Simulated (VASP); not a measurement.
All values below come from PBE GGA, VASP's PBE PAW potentials (set 64) (plane waves; VASP).

The input files of a VASP run:

File POSCAR:
```
Sr
1
    0.0000000000     2.3077622528     2.3077622528
    2.3077622528    -0.0000000000     2.3077622528
    2.3077622528     2.3077622528     0.0000000000
Sr
1
Direct
  0.0000000000   0.0000000000   0.0000000000
```

KPOINTS:
```
Automatic mesh
0
Gamma
14 14 14
0 0 0
```

### INCAR
```
# general
SYSTEM  = Sr
PREC    = Accurate
ENCUT   = 500
LREAL   = .FALSE.
LASPH   = .TRUE.

# electronic loop
EDIFF   = 1E-6
NELM    = 100
ALGO    = Normal
LMAXMIX = 4

# smearing
ISMEAR  = 1
SIGMA   = 0.1

# functional
GGA     = PE

# ions
IBRION  = 2
NSW     = 40
ISIF    = 3
EDIFFG  = -0.02
PSTRESS = 300

# output
LWAVE   = .FALSE.
LCHARG  = .FALSE.
```

POTCAR, in this order: Sr_sv (PBE.64 set). Program: vasp_std.

The run wrote:

**OSZICAR**
```
       N       E                     dE             d eps       ncg     rms          rms(c)
DAV:   1     0.345318024053E+02    0.34532E+02   -0.57472E+03  1880   0.105E+03
DAV:   2     0.792758509329E+00   -0.33739E+02   -0.33150E+02  2290   0.175E+02
DAV:   3     0.169121406808E-01   -0.77585E+00   -0.76989E+00  2418   0.227E+01
DAV:   4    -0.292100535819E-02   -0.19833E-01   -0.19655E-01  2457   0.292E+00
DAV:   5    -0.330009398533E-02   -0.37909E-03   -0.37582E-03  2401   0.264E-01    0.178E+01
DAV:   6     0.479337369497E-01    0.51234E-01   -0.52487E-02  2592   0.157E+00    0.104E+01
DAV:   7     0.632182335248E-01    0.15284E-01   -0.74275E-02  2590   0.168E+00    0.856E-01
DAV:   8     0.630108026908E-01   -0.20743E-03   -0.43608E-03  2030   0.610E-01    0.293E-01
DAV:   9     0.630485718714E-01    0.37769E-04   -0.10757E-04  2639   0.930E-02    0.634E-02
DAV:  10     0.630525499223E-01    0.39781E-05   -0.12108E-05  2381   0.480E-02    0.191E-02
DAV:  11     0.630530652209E-01    0.51530E-06   -0.39281E-07  1145   0.471E-03
   1 F= 0.46657657E+01 E0= 0.46661903E+01  d E =0.466577E+01
       N       E                     dE             d eps       ncg     rms          rms(c)
DAV:   1     0.985845853345E-01    0.35532E-01   -0.16149E-01  2590   0.330E+00    0.794E-01
DAV:   2     0.104824621718E+00    0.62400E-02   -0.10811E-02  2417   0.834E-01    0.236E-01
DAV:   3     0.105997289479E+00    0.11727E-02   -0.65731E-03  2599   0.537E-01    0.160E-01
DAV:   4     0.105796017287E+00   -0.20127E-03   -0.11927E-04  2855   0.867E-02    0.917E-02
DAV:   5     0.105618365138E+00   -0.17765E-03   -0.33218E-04  2805   0.121E-01    0.261E-02
DAV:   6     0.105609333081E+00   -0.90321E-05   -0.12674E-05  2745   0.455E-02    0.775E-03
DAV:   7     0.105608594419E+00   -0.73866E-06   -0.25265E-07   993   0.650E-03
   2 F= 0.46656282E+01 E0= 0.46660433E+01  d E =-.137513E-03
       N       E                     dE             d eps       ncg     rms          rms(c)
DAV:   1     0.897727936056E-01   -0.15837E-01   -0.19642E-02  2549   0.115E+00    0.284E-01
DAV:   2     0.905184772955E-01    0.74568E-03   -0.13675E-03  2398   0.302E-01    0.823E-02
DAV:   3     0.906609096585E-01    0.14243E-03   -0.81069E-04  2601   0.188E-01    0.603E-02
DAV:   4     0.906379482851E-01   -0.22961E-04   -0.16736E-05  2822   0.329E-02    0.319E-02
DAV:   5     0.906234190531E-01   -0.14529E-04   -0.48198E-05  2688   0.464E-02    0.806E-03
DAV:   6     0.906240637298E-01    0.64468E-06   -0.40048E-07   972   0.908E-03
   3 F= 0.46655702E+01 E0= 0.46659922E+01  d E =-.195543E-03
```

OUTCAR:
```
------------------------ aborting loop because EDIFF is reached ----------------------------------------
  FORCE on cell =-STRESS in cart. coord.  units (eV):
  Direction    XX          YY          ZZ          XY          YZ          ZX
  --------------------------------------------------------------------------------------
  Total        4.5750860      4.5750860      4.5750860      0.0000000      0.0000000      0.0000000
  in kB      300.0091731    300.0091731    300.0091731      0.0000000      0.0000000      0.0000000
  external PRESSURE =       0.0091731 kB  Pullay stress =     300.0000000 kB
  volume of cell :       24.43
      direct lattice vectors                 reciprocal lattice vectors
     0.000000000  2.303112251  2.303112251    -0.217097538  0.217097538  0.217097538
     2.303112251  0.000000000  2.303112251     0.217097538 -0.217097538  0.217097538
     2.303112251  2.303112251 -0.000000000     0.217097538  0.217097538 -0.217097538
 POSITION                                       TOTAL-FORCE (eV/Angst)
 -----------------------------------------------------------------------------------
      0.00000      0.00000      0.00000         0.000000      0.000000      0.000000
 -----------------------------------------------------------------------------------
    total drift:                                0.000000      0.000000     -0.000000
  FREE ENERGIE OF THE ION-ELECTRON SYSTEM (eV)
  ---------------------------------------------------
  free  energy   TOTEN  =         0.0906240637 eV

  energy  without entropy=        0.0918900455  energy(sigma->0) =        0.09104606
  enthalpy is  TOTEN    =         4.6655701928 eV   P V=        4.5749461291

 reached required accuracy - stopping structural energy minimisation
```
(Selected blocks of OUTCAR.)

### CONTCAR
```
Sr
   1.00000000000000
     0.0000000000000000    2.3031122511413606    2.3031122511413606
     2.3031122511413606    0.0000000000000000    2.3031122511413606
     2.3031122511413606    2.3031122511413606   -0.0000000000000000
  Sr
     1
Direct
     0.0000000000000000    0.0000000000000000    0.0000000000000000
```

The crystal is Sr in the fcc structure. This run relaxes it under an external pressure of 30 GPa, where fcc is a hypothetical phase: real strontium leaves it for other structures at much lower pressure. Symmetry was kept, so distortions that lower it aren't found.
